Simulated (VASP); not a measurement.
A run of VASP 6.6.1:

File INCAR:

```
SYSTEM = Ta
ALGO = Normal
EDIFF = 1E-6
ENCUT = 520
GGA = PE
ISIF = 2
ISMEAR = -1
LASPH = .True.
LCHARG = .True.
LELF = .True.
LREAL = .False.
LVHAR = .True.
LWAVE = .False.
NBANDS = 18
NELM = 60
PREC = Accurate
SIGMA = 0.08
```

The input KPOINTS:

```
k-points
0
Gamma
  19 19 10
  0 0 0
```

POSCAR

```
Ta
1.0
    2.3390558776      0.0000000000      0.0000000000
   -1.1695279388      2.0256818108      0.0000000000
    0.0000000000      0.0000000000      3.9209527085
Ta
2
Direct
    0.3333333333      0.6666666667      0.2500000000
    0.6666666667      0.3333333333      0.7500000000
```

Potentials or basis: VASP PAW PBE potentials, release 64 (Ta_pv).

Command:

```sh
$ cat potpaw_PBE.64/Ta_pv/POTCAR > POTCAR
$ mpirun -np 1 vasp_std > vasp.out
```

Hardware: 1 thread of Intel(R) Xeon(R) 6975P-C (Granite Rapids) (shared host).

Question: How long does it take, and how much memory?

Answer: Wall time 41 s on 1 thread of Intel(R) Xeon(R) 6975P-C (Granite Rapids), with other jobs on the host, peak memory 0.18 GiB. Counts: scf iterations 12, k points 240.
